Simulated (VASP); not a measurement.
Method: PBEsol GGA, VASP's PBE PAW potentials (set 64) (plane waves; VASP).

Input for VASP

INCAR:
```
SYSTEM = Re
PREC = Accurate
ENCUT = 400
EDIFF = 1E-7
NELM = 100
ALGO = Normal
LREAL = .FALSE.
LASPH = .TRUE.
ISMEAR = 0
SIGMA = 0.05
GGA = PS
LMAXMIX = 6
LWAVE = .FALSE.
LCHARG = .FALSE.
LORBIT = 11
ICHARG = 11
```

File KPOINTS:
```
k-points along high-symmetry lines
15
Line-mode
Reciprocal
  0.000000   0.000000   0.000000 ! GAMMA
  0.000000   0.500000   0.000000 ! X

  0.000000   0.500000   0.000000 ! X
  0.500000   0.500000   0.000000 ! M

  0.500000   0.500000   0.000000 ! M
  0.000000   0.000000   0.000000 ! GAMMA

  0.000000   0.000000   0.000000 ! GAMMA
  0.500000   0.500000   0.500000 ! R

  0.500000   0.500000   0.500000 ! R
  0.000000   0.500000   0.000000 ! X

  0.500000   0.500000   0.500000 ! R
  0.500000   0.500000   0.000000 ! M
```

**POSCAR**
```
Re
1
    2.5510333156    -0.0000000000     0.0000000000
   -0.0000000000     2.5510333156    -0.0000000000
    0.0000000000    -0.0000000000     2.5510333156
Re
1
Direct
  0.0000000000   0.0000000000   0.0000000000
```

POTCAR, in this order: Re (PBE.64 set). Program: vasp_std. Read from the step before: CHGCAR.

The run wrote:

File OUTCAR:
```
 ion  position               nearest neighbor table
   1  0.000  0.000  0.000-
  LATTYP: Found a simple cubic cell.
 ALAT       =     2.5510333156
 Subroutine PRICEL returns:
 Original cell was already a primitive cell.
 Subroutine GETGRP returns: Found 48 space group operations
The static configuration has the point symmetry O_h .
The dynamic configuration has the point symmetry O_h .
 Subroutine INISYM returns: Found 48 space group operations
   k-points           NKPTS =     90   k-points in BZ     NKDIM =     90   number of bands    NBANDS=      7
   number of dos      NEDOS =    301   number of ions     NIONS =      1
   total plane-waves  NPLWV =   5832
   dimension x,y,z NGX =    18 NGY =   18 NGZ =   18
   dimension x,y,z NGXF=    36 NGYF=   36 NGZF=   36
   ions per type =               1
   PREC   = accura    normal or accurate (medium, high low for compatibility)
   ISTART =      0    job   : 0-new  1-cont  2-samecut
   ICHARG =     11    charge: 1-file 2-atom 10-const
   ISPIN  =      1    spin polarized calculation?
   LNONCOLLINEAR =      F non collinear calculations
   LSORBIT =      F    spin-orbit coupling
   INIWAV =      1    electr: 0-lowe 1-rand  2-diag
   ENCUT  =  400.0 eV  29.40 Ry    5.42 a.u.   4.16  4.16  4.16*2*pi/ulx,y,z
   NELM   =    100;   NELMIN=  2; NELMDL= -5     # of ELM steps
   EDIFF  = 0.1E-06   stopping-criterion for ELM
   LREAL  =      F    real-space projection
   NLSPLINE    = F    spline interpolate recip. space projectors
   LMAXMIX     =    6 max onsite mixed and CHGCAR
   VOSKOWN=      0    Vosko Wilk Nusair interpolation
   EDIFFG = 0.1E-05   stopping-criterion for IOM
   NSW    =      0    number of steps for IOM
   NBLOCK =      1;   KBLOCK =      1    inner block; outer block
   IBRION =     -1    ionic relax: 0-MD 1-quasi-New 2-CG
   NFREE  =      0    steps in history (QN), initial steepest desc. (CG)
   ISIF   =      2    stress and relaxation
   ISYM   =      2    0-nonsym 1-usesym 2-fastsym
   TEIN   =    0.0    initial temperature
   TEBEG  =    0.0;   TEEND  =   0.0 temperature during run
   SMASS  =  -3.00    Nose mass-parameter (am)
   PSTRESS=    0.0 pullay stress
   NELECT =       7.0000    total number of electrons
   EFERMI =   0.00;   METHOD = LEGACY
   ISMEAR =     0;   SIGMA  =   0.05  broadening in eV -4-tet -1-fermi 0-gaus
   IALGO  =     38    algorithm
   LDIAG  =      T    sub-space diagonalisation (order eigenvalues)
   IMIX   =      4    mixing-type and parameters
     AMIX     =   0.40;   BMIX     =  1.00
     AMIX_MAG =   1.60;   BMIX_MAG =  1.00
     AMIN     =   0.10
   GGA     = PS    functional components
   VOSKOWN =     0    Vosko Wilk Nusair interpolation
   LHFCALC =     F    Hartree Fock is set to
   LHFONE  =     F    Hartree Fock one center treatment
   AEXX    =    0.0000 exact exchange contribution
   IVDW    =     0    specifies the selected vdW correction
   LEPSILON=     F    determine dielectric tensor
   LRPA    =     F    only Hartree local field effects (RPA)
  energy-cutoff  :      400.00
  volume of cell :       16.60
      direct lattice vectors                 reciprocal lattice vectors
     2.551033316  0.000000000  0.000000000     0.391998017  0.000000000  0.000000000
     0.000000000  2.551033316  0.000000000     0.000000000  0.391998017  0.000000000
     0.000000000  0.000000000  2.551033316     0.000000000  0.000000000  0.391998017
 k-point     1 :   0.0000 0.0000 0.0000  plane waves:     305
 k-point     2 :   0.0000 0.0357 0.0000  plane waves:     305
 k-point     3 :   0.0000 0.0714 0.0000  plane waves:     297
 k-point     4 :   0.0000 0.1071 0.0000  plane waves:     293
 k-point     5 :   0.0000 0.1429 0.0000  plane waves:     297
 k-point     6 :   0.0000 0.1786 0.0000  plane waves:     292
 k-point     7 :   0.0000 0.2143 0.0000  plane waves:     292
 k-point     8 :   0.0000 0.2500 0.0000  plane waves:     292
 k-point     9 :   0.0000 0.2857 0.0000  plane waves:     292
 k-point    10 :   0.0000 0.3214 0.0000  plane waves:     300
 k-point    11 :   0.0000 0.3571 0.0000  plane waves:     304
...
```

OSZICAR:
```
       N       E                     dE             d eps       ncg     rms          rms(c)
DAV:   1    -0.289614935694E+01   -0.28961E+01   -0.30079E+03  2142   0.905E+02
DAV:   2    -0.141470973124E+02   -0.11251E+02   -0.10638E+02  1295   0.876E+01
DAV:   3    -0.145571540904E+02   -0.41006E+00   -0.40766E+00  2198   0.231E+01
DAV:   4    -0.145578720830E+02   -0.71799E-03   -0.71788E-03  1344   0.859E-01
DAV:   5    -0.145578887792E+02   -0.16696E-04   -0.16696E-04  2436   0.289E-01
DAV:   6    -0.145578888062E+02   -0.26954E-07   -0.26969E-07  1344   0.563E-03
   1 F= -.14557889E+02 E0= -.14556231E+02  d E =-.331472E-02
```

File OUTCAR:
```
 val. band max:        7.4441839314   @ k =   0.4643   0.5000   0.0000

 cond. band min:       7.4544607906   @ k =   0.5000   0.5000   0.0000



 k-point     1 :       0.0000    0.0000    0.0000
  band No.  band energies     occupation
      1      -2.6002      2.00000
      2       1.2917      2.00000
      3       1.2917      2.00000
      4      10.4868      0.00000
      5      10.4868      0.00000
      6      10.4868      0.00000
      7      22.3956      0.00000

 k-point     2 :       0.0000    0.0357    0.0000
  band No.  band energies     occupation
      1      -2.5560      2.00000
      2       1.3025      2.00000
      3       1.3384      2.00000
      4      10.4185      0.00000
      5      10.4185      0.00000
      6      10.4916      0.00000
      7      22.1301      0.00000

 k-point     3 :       0.0000    0.0714    0.0000
  band No.  band energies     occupation
      1      -2.4265      2.00000
      2       1.3346      2.00000
      3       1.4790      2.00000
      4      10.2226      0.00000
      5      10.2226      0.00000
      6      10.5060      0.00000
      7      21.4230      0.00000

 k-point     4 :       0.0000    0.1071    0.0000
  band No.  band energies     occupation
      1      -2.2201      2.00000
      2       1.3869      2.00000
      3       1.7134      2.00000
      4       9.9231      0.00000
      5       9.9231      0.00000
      6      10.5291      0.00000
      7      20.5157      0.00000

 k-point     5 :       0.0000    0.1429    0.0000
  band No.  band energies     occupation
      1      -1.9501      2.00000
      2       1.4573      2.00000
      3       2.0405      2.00000
      4       9.5510      0.00000
      5       9.5510      0.00000
      6      10.5600      0.00000
      7      19.5455      0.00000

 k-point     6 :       0.0000    0.1786    0.0000
  band No.  band energies     occupation
      1      -1.6320      2.00000
      2       1.5431      2.00000
...
```

The density is held fixed in this step, so its total energy and stress have no physical meaning. This is a metal: the "val. band max" and "cond. band min" in the log are only the highest filled and lowest empty levels at the sampled k-points, not the edges of a gap. The occupations come from filling the k-points on these lines alone, so the Fermi level must be taken from the self-consistent step before, on its regular mesh. Unless said otherwise, spin-orbit coupling is left out, though it shifts the bands of the heavy elements here.

The structure was generated: Re was put into the simple-cubic type (Pm-3m), which need not be its known phase. It was relaxed first.
